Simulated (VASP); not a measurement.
Method: PBE GGA, VASP's PBE PAW potentials (set 64) (plane waves; VASP).

VASP ran on this input.

### POSCAR
```
RuS
1
   -1.4898300000     1.4898300000     5.0438290000
    1.4898300000    -1.4898300000     5.0438290000
    1.4898300000     1.4898300000    -5.0438290000
Ru S
2 2
Direct
  0.7500000000   0.7500000000   0.0000000000
  0.5000000000   0.0000000000   0.5000000000
  0.1660000000   0.1660000000   0.0000000000
  0.9160000000   0.4160000000   0.5000000000
```

KPOINTS:
```
Automatic mesh
0
Gamma
7 7 7
0 0 0
```

### INCAR
```
SYSTEM = RuS
PREC = Accurate; ENCUT = 300; LREAL = .False.
LASPH = .True.
EDIFF = 1E-6; NELM = 100; ALGO = Normal
LMAXMIX = 4
ISMEAR = 0; SIGMA = 0.1
GGA = PE
ISIF = 2
LWAVE = .False.; LCHARG = .False.
```

POTCAR, in this order: Ru_pv S (PBE.64 set). Program: vasp_std.

Task: What will the output report for the number of irreducible k-points (NKPTS), largest plane-wave count, number of space-group operations, FFT grid (NGX, NGY, NGZ)?

Result: 
The number of irreducible k-points (NKPTS) comes out as 40 and the largest plane-wave count is 539. The number of space-group operations is 8 and the FFT grid (NGX, NGY, NGZ) comes out as 32 × 32 × 32.

The structure was generated: RuS was put into an ordered model structure, which need not be its known phase. The cell was not relaxed at this level. The k-mesh is coarse (spacing up to 0.43 per Å, 2π included), so the numbers may not be converged in it.
